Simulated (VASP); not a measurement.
Method: revPBE GGA, VASP's PBE PAW potentials (set 64) (plane waves; VASP 6.6.1).

Input for VASP

### KPOINTS
```
k-points along high-symmetry lines
15
Line-mode
Reciprocal
  0.000000   0.000000   0.000000 ! GAMMA
  0.000000   0.500000   0.000000 ! X

  0.000000   0.500000   0.000000 ! X
  0.500000   0.500000   0.000000 ! M

  0.500000   0.500000   0.000000 ! M
  0.000000   0.000000   0.000000 ! GAMMA

  0.000000   0.000000   0.000000 ! GAMMA
  0.500000   0.500000   0.500000 ! R

  0.500000   0.500000   0.500000 ! R
  0.000000   0.500000   0.000000 ! X

  0.500000   0.500000   0.500000 ! R
  0.500000   0.500000   0.000000 ! M
```

POSCAR:
```
Cu3Au
1
    3.8125706541     0.0000000000     0.0000000000
    0.0000000000     3.8125706541     0.0000000000
    0.0000000000     0.0000000000     3.8125706541
Cu Au
3 1
Direct
  0.0000000000   0.5000000000   0.5000000000
  0.5000000000   0.0000000000   0.5000000000
  0.5000000000   0.5000000000   0.0000000000
  0.0000000000   0.0000000000   0.0000000000
```

INCAR:
```
PREC = Accurate
LREAL = F   ! projection in real space or not
NELM = 100
LASPH = T   ! aspherical one-centre terms
GGA = RE   ! revPBE
LMAXMIX = 6
ENCUT = 520
ISMEAR = 0   ! Gaussian
LCHARG = F
LORBIT = 11   ! lm-projected
SIGMA = 0.05
EDIFF = 1E-7   ! SCF stop (eV)
ICHARG = 11   ! fixed density
LWAVE = F
SYSTEM = Cu3Au
ALGO = Normal   ! blocked Davidson
```

POTCAR, in this order: Cu Au (PBE.64 set). Program: vasp_std. Read from the step before: CHGCAR.

Output of the run:

OSZICAR:
```
       N       E                     dE             d eps       ncg     rms          rms(c)
DAV:   1     0.358031278300E+03    0.35803E+03   -0.20959E+04  4768   0.274E+03
DAV:   2     0.233620368772E+02   -0.33467E+03   -0.32483E+03  4696   0.447E+02
DAV:   3    -0.102785736562E+02   -0.33641E+02   -0.32328E+02  5786   0.178E+02
DAV:   4    -0.111986265955E+02   -0.92005E+00   -0.91552E+00  5892   0.320E+01
DAV:   5    -0.112153496551E+02   -0.16723E-01   -0.16717E-01  6492   0.330E+00
DAV:   6    -0.112158348035E+02   -0.48515E-03   -0.48512E-03  6624   0.490E-01
DAV:   7    -0.112158449107E+02   -0.10107E-04   -0.10108E-04  6612   0.644E-02
DAV:   8    -0.112158451955E+02   -0.28487E-06   -0.28471E-06  4748   0.850E-03
DAV:   9    -0.112158451977E+02   -0.21355E-08   -0.21852E-08  2974   0.157E-03
   1 F= -.11215845E+02 E0= -.11214974E+02  d E =-.174152E-02
```

File OUTCAR:
```
 val. band max:        7.2883957717   @ k =   0.5000   0.5000   0.3571

 cond. band min:       7.3023422455   @ k =   0.0000   0.1786   0.0000



 k-point     1 :       0.0000    0.0000    0.0000
  band No.  band energies     occupation
      1      -1.5080      2.00000
      2       1.6495      2.00000
      3       1.6495      2.00000
      4       2.4112      2.00000
      5       2.4112      2.00000
      6       2.4112      2.00000
      7       3.4220      2.00000
      8       4.7466      2.00000
      9       4.7466      2.00000
     10       4.7466      2.00000
     11       5.5240      2.00000
     12       5.5240      2.00000
     13       6.0865      2.00000
     14       6.0909      2.00000
     15       6.0909      2.00000
     16       6.2175      2.00000
     17       6.2175      2.00000
     18       6.2175      2.00000
     19       6.3089      2.00000
     20       6.3089      2.00000
     21       6.3089      2.00000
     22       9.0390      0.00000
     23       9.0390      0.00000
     24       9.0390      0.00000
     25      13.3413      0.00000
     26      14.8344      0.00000

 k-point     2 :       0.0000    0.0357    0.0000
  band No.  band energies     occupation
      1      -1.4931      2.00000
      2       1.6549      2.00000
      3       1.6566      2.00000
      4       2.4140      2.00000
      5       2.4145      2.00000
      6       2.4145      2.00000
      7       3.4256      2.00000
      8       4.7429      2.00000
      9       4.7493      2.00000
     10       4.7493      2.00000
     11       5.5192      2.00000
     12       5.5257      2.00000
     13       6.0824      2.00000
     14       6.0850      2.00000
     15       6.0880      2.00000
     16       6.2021      2.00000
     17       6.2021      2.00000
     18       6.2175      2.00000
     19       6.2865      2.00000
     20       6.2865      2.00000
     21       6.3089      2.00000
     22       8.9357      0.00000
     23       9.0850      0.00000
...
```

The density is held fixed in this step, so its total energy and stress have no physical meaning. Unless said otherwise, spin-orbit coupling is left out, though it shifts the bands of the heavy elements here.

The compound is Cu3Au in the L1_2 structure. It was relaxed first, which changed the volume by +5 %.
